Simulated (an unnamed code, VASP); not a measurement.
# MoS2: VASP beside the unnamed code, part 2 of 2

Aim: how closely do two programs agree when they are given the same cell, functional and k mesh? The structure shown is the start of the unnamed-code relaxation below; VASP solves that cell, so the two are compared at the walk's first step.

VASP 6.6.1 and the unnamed code.

So far. Step 4 (Comparison): The forces differ by 2.4 meV/Å r.m.s., which is 3.0 % of the r.m.s. force of 0.079 eV/Å (both taken over all components). Where the cell holds vacuum, a pressure given here is an average over it and none of the material.

## 6. VASP: single point, PBEsol, start cell, pair 2

Level of this step: PBEsol, no spin polarisation; plane waves and PAW (Mo_sv, S) (VASP).

The same cell, functional and mesh now go to VASP, with its own data sets.

INCAR reads:

```
SYSTEM = MoS2
PREC = Accurate
ENCUT = 400
EDIFF = 1E-06
NELM = 120
ISMEAR = 0
SIGMA = 0.01
LREAL = .FALSE.
ALGO = Normal
GGA = PS
NBANDS = 19
LASPH = .TRUE.
LORBIT = 11
LWAVE = .FALSE.
LCHARG = .FALSE.
ISIF = 2
LDIPOL = .TRUE.
IDIPOL = 3
DIPOL = 0.5 0.5 0.333
LVHAR = .TRUE.
GGA_COMPAT = .FALSE.
EFERMI = MIDGAP
NELMDL = -8
KPAR = 2
```

POSCAR reads:

```
MoS2
1.0
    3.0463820623      0.0000000000      0.0000000000
   -1.5231910312      2.7198394387      0.0000000000
    0.0000000000      0.0000000000     30.0000000000
Mo S
1 2
Direct
    0.3341314885      0.6682629769      0.3333333333
    0.6662675354      0.3325350707      0.3856470999
    0.6662675354      0.3325350707      0.2810195666
```

KPOINTS reads:

```
Automatic mesh
0
Gamma
12 12 1
0 0 0
```

PAW data sets: Mo_sv and S (PBE family, release 64).

Command:

```bash
$ mpirun -np 2 vasp_std
```

Numbers of over 12 decimals in the logs are rounded to 6 here.

Log:

```text
[banner, memory and clock lines left out]
running    2 mpi-ranks, on    1 nodes
[...]
[... a notice as in an earlier step ...]

 LDA part: xc-table for (Slater+PW92), standard interpolation
 POSCAR, INCAR and KPOINTS ok, starting setup
[...]
entering main loop
       N       E                     dE             d eps       ncg     rms          rms(c)
DAV:   1     0.134460953390E+03    0.13446E+03   -0.11917E+04  2314   0.842E+02
DAV:   2    -0.133942125884E+02   -0.14786E+03   -0.14333E+03  2351   0.202E+02
DAV:   3    -0.246573576957E+02   -0.11263E+02   -0.11221E+02  2241   0.527E+01
DAV:   4    -0.247849410162E+02   -0.12758E+00   -0.12724E+00  2167   0.630E+00
[...]
DAV:  25    -0.233847400973E+02   -0.17930E-05   -0.24337E-08  1245   0.487E-04    0.283E-04
DAV:  26    -0.233847411965E+02   -0.10992E-05   -0.18224E-08  1203   0.471E-04    0.717E-05
DAV:  27    -0.233847413445E+02   -0.14796E-06   -0.11561E-09  1144   0.173E-04
   1 F= -.23384741E+02 E0= -.23384741E+02  d E =0.000000E+00
```

From OUTCAR (step 6):

```text
  Total        2.5384168      0.5202636      0.2418352     -0.0000000      0.0000000      0.0000000
  in kB       16.3615566      3.3533981      1.5587672     -0.0000000      0.0000000      0.0000000
  external PRESSURE =       7.0912406 kB  Pullay stress =       0.0000000 kB

 POSITION                                       TOTAL-FORCE (eV/Angst)
 -----------------------------------------------------------------------------------
      0.00000      1.81757     10.00000        -0.000000      0.073318      0.000000
      1.52319      0.90444     11.56941         0.000000     -0.036659      0.113513
      1.52319      0.90444      8.43059         0.000000     -0.036659     -0.113513
 -----------------------------------------------------------------------------------
    total drift:                               -0.000001     -0.000111     -0.000021

  FREE ENERGIE OF THE ION-ELECTRON SYSTEM (eV)
  ---------------------------------------------------
  free  energy   TOTEN  =       -23.3847413445 eV

  energy  without entropy=      -23.3847413445  energy(sigma->0) =      -23.38474134

[... 3 further parts left out ...]
[key lines of the parts left out:]
E-fermi :  -2.2137
```

The run ends at a pressure of 0.71 GPa, with forces up to 0.12 eV/Å.

## 7. Side by side

Forces (eV/Å; atoms numbered as in POSCAR):

```csv
atom,"unnamed code x, y, z","VASP x, y, z"
Mo1,"0.000, 0.075, 0.000","0.000, 0.073, 0.000"
S2,"0.000, -0.038, 0.112","0.000, -0.037, 0.114"
S3,"0.000, -0.038, -0.112","0.000, -0.037, -0.114"
```

The forces differ by 1.1 meV/Å r.m.s., which is 1.7 % of the r.m.s. force of 0.061 eV/Å (both taken over all components). Where the cell holds vacuum, a pressure given here is an average over it and none of the material.

## 8. The unnamed code: relaxation, PBEsol

The two programs are compared at the cell with which this relaxation starts, whose forces are those of its first step.

The structure compared here is the start of the unnamed-code relaxation; VASP solves that cell, so the two are compared at the walk's first step.

input.yaml reads:

```yaml
crystal:
  lattice:
    - [3.0777880629, 0.0, 0.0]
    - [-1.5388940315, 2.7198394387, 0.0]
    - [0.0, 0.0, 30.0]
  atoms:
    - { symbol: Mo, position: [0.3337325409, 0.6674650817, 0.3333333333] }
    - { symbol: S, position: [0.6664670629, 0.3329341258, 0.3854632352] }
    - { symbol: S, position: [0.6664670629, 0.3329341258, 0.2812034315] }
  periodic: [true, true, false]
kpoints:
  mp_grid: { grid: [12, 12, 1] }
hamiltonian:
  xc: pbesol
  pseudopotentials: { kind: paw, paw: { folder: soft_1 }, xc_functional: pbe }
scf:
  occupations: { method: fixed }
output:
  forces: true
  stress: true
  eigenvalues: true
relax:
  adjacent_minimum: "off"
  f_tol: 0.001
  max_steps: 60
```

Command:

```bash
$ dft run input.yaml --threads 4 --pin off --max-ram 16384MiB --backend cpu --events-out ev --progress --plain --runs-dir out
```

Log:

```text
[...]
Crystal: 3 atoms, lattice volume = 251.133 Å³
Basis set: ecut = 420 eV, 4869 PW (Γ), exchange–correlation on 48×48×432 points (8 copies of the dense FFT grid, shifted against one another)
Bands: 17, of which v1, the nominal top of the filled ones, is band 13 counted from 1 (12 counted from 0)
Symmetry: 4 space group operations
[...]
--- Relaxed structure (4 steps of the walk, 4 accepted, 0 SCFs on fresh bases) ---
  F+E_penalty+E_count = -6670.15838318 eV   max|allowed force component| = 4.705e-5 eV/Å
  cell:  # Å, volume = 251.1327 Å³
    - [3.0777880629, 2.829015263203862e-11, 0.0]
    - [-1.538894031475, 2.719839, 0.0]
    - [0.0, 0.0, 30.0]
  atoms:
    - { symbol: Mo, position: [0.334131, 0.668263, 0.333333] }
    - { symbol: S, position: [0.666268, 0.332535, 0.385647] }
    - { symbol: S, position: [0.666268, 0.332535, 0.281020] }
[key lines of the parts left out:]
SCF converged after 5 iterations
Free energy (F): -6670.158383 eV
Fermi energy:    -5.917655 eV
P = ½ c Tr σ = 1.8563 N/m
```

The job ended after 14 s (4 threads of Intel Xeon Platinum 8488C (Sapphire Rapids), shared host; peak memory 0.69 GiB).

## 9. VASP: single point, PBEsol, start cell, pair 3

The same cell, functional and mesh now go to VASP, with its own data sets.

INCAR is that of step 6.

POSCAR reads:

```
MoS2
1.0
    3.0777880629      0.0000000000      0.0000000000
   -1.5388940315      2.7198394387      0.0000000000
    0.0000000000      0.0000000000     30.0000000000
Mo S
1 2
Direct
    0.3337325678      0.6674651357      0.3333333333
    0.6664669956      0.3329339913      0.3854632333
    0.6664669956      0.3329339913      0.2812034333
```

KPOINTS is that of step 6.

Command:

```bash
$ mpirun -np 2 vasp_std
```

Log:

```text
[... set-up lines as in an earlier step ...]
 entering main loop
       N       E                     dE             d eps       ncg     rms          rms(c)
DAV:   1     0.133774358100E+03    0.13377E+03   -0.11904E+04  2322   0.841E+02
DAV:   2    -0.132075774958E+02   -0.14698E+03   -0.14268E+03  2281   0.203E+02
DAV:   3    -0.246922495614E+02   -0.11485E+02   -0.11440E+02  2276   0.529E+01
DAV:   4    -0.248252411718E+02   -0.13299E+00   -0.13269E+00  2169   0.634E+00
[...]
DAV:  25    -0.234058810131E+02   -0.17444E-05   -0.24645E-08  1227   0.516E-04    0.313E-04
DAV:  26    -0.234058820197E+02   -0.10066E-05   -0.14721E-08  1200   0.418E-04    0.640E-05
DAV:  27    -0.234058821886E+02   -0.16891E-06   -0.12540E-09  1144   0.169E-04
   1 F= -.23405882E+02 E0= -.23405882E+02  d E =0.000000E+00
```

From OUTCAR (step 9):

```text
  Total        1.6593637      0.3545698      0.2368034     -0.0000000      0.0000000      0.0000000
  in kB       10.5864156      2.2620860      1.5107595     -0.0000000      0.0000000      0.0000000
  external PRESSURE =       4.7864204 kB  Pullay stress =       0.0000000 kB

 POSITION                                       TOTAL-FORCE (eV/Angst)
 -----------------------------------------------------------------------------------
     -0.00000      1.81540     10.00000        -0.000000      0.071988      0.000000
      1.53889      0.90553     11.56390         0.000000     -0.035994      0.112260
      1.53889      0.90553      8.43610         0.000000     -0.035994     -0.112260
 -----------------------------------------------------------------------------------
    total drift:                                0.000000     -0.000312      0.000022

  FREE ENERGIE OF THE ION-ELECTRON SYSTEM (eV)
  ---------------------------------------------------
  free  energy   TOTEN  =       -23.4058821886 eV

  energy  without entropy=      -23.4058821886  energy(sigma->0) =      -23.40588219

[... 1 part as in an earlier step ...]

[... 2 further parts left out ...]
[key lines of the parts left out:]
E-fermi :  -2.2443
```

The run ends at a pressure of 0.48 GPa, with forces up to 0.12 eV/Å.

## 10. Comparison

Forces (eV/Å; atoms numbered as in POSCAR):

```csv
atom,"unnamed code x, y, z","VASP x, y, z"
Mo1,"0.000, 0.073, 0.000","0.000, 0.072, 0.000"
S2,"0.000, -0.037, 0.110","0.000, -0.036, 0.112"
S3,"0.000, -0.037, -0.110","0.000, -0.036, -0.112"
```

The forces differ by 1.1 meV/Å r.m.s., which is 1.8 % of the r.m.s. force of 0.061 eV/Å (both taken over all components). Where the cell holds vacuum, a pressure given here is an average over it and none of the material.

## 11. Results

```yaml
r_m_s_force_difference_single_point_pbesol_start_cell_pair_1: 2.4 meV/Å
r_m_s_force_difference_single_point_pbesol_start_cell_pair_2: 1.1 meV/Å
r_m_s_force_difference_single_point_pbesol_start_cell_pair_3: 1.1 meV/Å
```

The r.m.s. force difference is 2.4 meV/Å (single point, PBEsol, start cell, pair 1), within the 12 meV/Å picked in this series as the mark of a large difference. 13 further pairs of this series are not shown here. Such differences can come from data sets, numerical settings and the points named under the comparisons, not from the functional's error against experiment.

[Lines on the potential files, build, host, timing and source positions are cut from VASP's logs without a mark.]

[Logs are printed without paths, hosts, clocks, repeated set-up lines and the standing remarks that a program may print on its own settings, such as how far it seeks lower states.]

[Hosts, paths, dates, database ids (printed as entryN), source tags and the programs' standing remarks are cut or masked in the printed files.]

[VASP runs that did not converge can be left out without a line of their own.]
